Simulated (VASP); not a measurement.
These are PBEsol GGA, VASP's PBE PAW potentials (set 64) (plane waves; VASP 6.6.1) values and carry that method's errors.

Input for VASP

File POSCAR:
```
CeIn3
1
    4.5969250000     0.0000000000     0.0000000000
    0.0000000000     4.5969250000     0.0000000000
    0.0000000000     0.0000000000     4.5969250000
Ce In
1 3
Direct
  0.0000000000   0.0000000000   0.0000000000
  0.0000000000   0.5000000000   0.5000000000
  0.5000000000   0.0000000000   0.5000000000
  0.5000000000   0.5000000000   0.0000000000
```

INCAR:
```
LCHARG  =  .False.
ISMEAR  =  -1   # Fermi-Dirac
PREC  =  Accurate
ENCUT  =  300   # plane-wave cut-off (eV)
GGA  =  PS   # PBEsol
LREAL  =  .False.
SYSTEM  =  CeIn3
ISPIN  =  2
LWAVE  =  .False.
LMAXMIX  =  6
ALGO  =  Normal
NELM  =  100
EDIFF  =  1E-6   # SCF stop (eV)
ISIF  =  2   # forces and stress, cell fixed
LORBIT  =  11   # lm-projected
SIGMA  =  0.1
MAGMOM  =  1.0 3*0.0
LASPH  =  .True.   # aspherical one-centre terms
```

### KPOINTS
```
Automatic mesh
0
gamma
  5 5 5
```

POTCAR, in this order: Ce In_d (PBE.64 set). Program: vasp_std.

Output

**OSZICAR**
```
       N       E                     dE             d eps       ncg     rms          rms(c)
DAV:   1     0.431135496923E+03    0.43114E+03   -0.17118E+04  1240   0.160E+03
DAV:   2     0.530442221566E+02   -0.37809E+03   -0.36657E+03  1247   0.379E+02
DAV:   3    -0.127480406285E+02   -0.65792E+02   -0.64529E+02  1649   0.172E+02
DAV:   4    -0.177408657415E+02   -0.49928E+01   -0.44612E+01  1625   0.448E+01
DAV:   5    -0.180380252565E+02   -0.29716E+00   -0.29652E+00  2263   0.866E+00    0.778E+00
DAV:   6    -0.174823828657E+02    0.55564E+00   -0.17251E+00  1629   0.129E+01    0.324E+00
DAV:   7    -0.174029035525E+02    0.79479E-01   -0.54800E-01  1931   0.530E+00    0.178E+00
DAV:   8    -0.174200874445E+02   -0.17184E-01   -0.32106E-01  1879   0.253E+00    0.142E+00
DAV:   9    -0.174038514406E+02    0.16236E-01   -0.88713E-02  2031   0.126E+00    0.514E-01
DAV:  10    -0.174022284127E+02    0.16230E-02   -0.93500E-03  1954   0.626E-01    0.292E-01
DAV:  11    -0.174018834154E+02    0.34500E-03   -0.22735E-03  2115   0.269E-01    0.819E-02
DAV:  12    -0.174018993073E+02   -0.15892E-04   -0.39009E-04  2018   0.122E-01    0.324E-02
DAV:  13    -0.174018967316E+02    0.25758E-05   -0.11937E-04  2032   0.477E-02    0.183E-02
DAV:  14    -0.174018992313E+02   -0.24997E-05   -0.17090E-05  1377   0.134E-02    0.118E-02
DAV:  15    -0.174018999306E+02   -0.69930E-06   -0.16043E-05  1232   0.109E-02    0.325E-03
DAV:  16    -0.174019005711E+02   -0.64054E-06   -0.89756E-06   937   0.537E-03
   1 F= -.17401901E+02 E0= -.17306303E+02  d E =-.191195E+00  mag=     0.5283
```

OUTCAR:
```
------------------------ aborting loop because EDIFF is reached ----------------------------------------
  FORCE on cell =-STRESS in cart. coord.  units (eV):
  Direction    XX          YY          ZZ          XY          YZ          ZX
  --------------------------------------------------------------------------------------
  Total        0.4246710      0.4246710      0.4246710     -0.0000000     -0.0000000     -0.0000000
  in kB        7.0042391      7.0042391      7.0042391     -0.0000000     -0.0000000     -0.0000000
  external PRESSURE =       7.0042391 kB  Pullay stress =       0.0000000 kB
  volume of cell :       97.14
      direct lattice vectors                 reciprocal lattice vectors
     4.596925000  0.000000000  0.000000000     0.217536723  0.000000000  0.000000000
     0.000000000  4.596925000  0.000000000     0.000000000  0.217536723  0.000000000
     0.000000000  0.000000000  4.596925000     0.000000000  0.000000000  0.217536723
 POSITION                                       TOTAL-FORCE (eV/Angst)
 -----------------------------------------------------------------------------------
      0.00000      0.00000      0.00000         0.000000      0.000000      0.000000
      0.00000      2.29846      2.29846         0.000000      0.000000      0.000000
      2.29846      0.00000      2.29846         0.000000      0.000000      0.000000
      2.29846      2.29846      0.00000         0.000000      0.000000      0.000000
 -----------------------------------------------------------------------------------
    total drift:                                0.000000      0.000000      0.000000
  FREE ENERGIE OF THE ION-ELECTRON SYSTEM (eV)
  ---------------------------------------------------
  free  energy   TOTEN  =       -17.4019005711 eV

  energy  without entropy=      -17.2107055238  energy(sigma->0) =      -17.30630305

 total charge

# of ion       s       p       d       f       tot
--------------------------------------------------
    1        1.984   5.678   1.010   0.966   9.639
    2        0.934   0.686   9.839   0.000  11.459
    3        0.934   0.686   9.839   0.000  11.459
    4        0.934   0.686   9.839   0.000  11.459
--------------------------------------------------
tot          4.787   7.735  30.528   0.966  44.016

 magnetization (x)

# of ion       s       p       d       f       tot
--------------------------------------------------
    1       -0.001  -0.001   0.016   0.476   0.490
    2       -0.003   0.003   0.000   0.000  -0.000
    3       -0.003   0.003   0.000   0.000  -0.000
    4       -0.003   0.003   0.000   0.000  -0.000
--------------------------------------------------
tot         -0.010   0.007   0.017   0.476   0.490
```
(Selected blocks of OUTCAR.)

At this cut-off the stress carries a Pulay error, which pulls relaxed volumes low.

The structure comes from a measured CeIn3 entry (Pm-3m) of the Crystallography Open Database, whose conditions weren't checked. Its lattice was scaled by 0.98 and not relaxed, so the volume is 5.9 % below the entry's. With one Ce per cell only ferromagnetic order is possible here, whereas real CeIn3 orders antiferromagnetically at low temperature. Spin–orbit coupling was left out. VASP warned that the highest band is occupied, so more bands are needed.
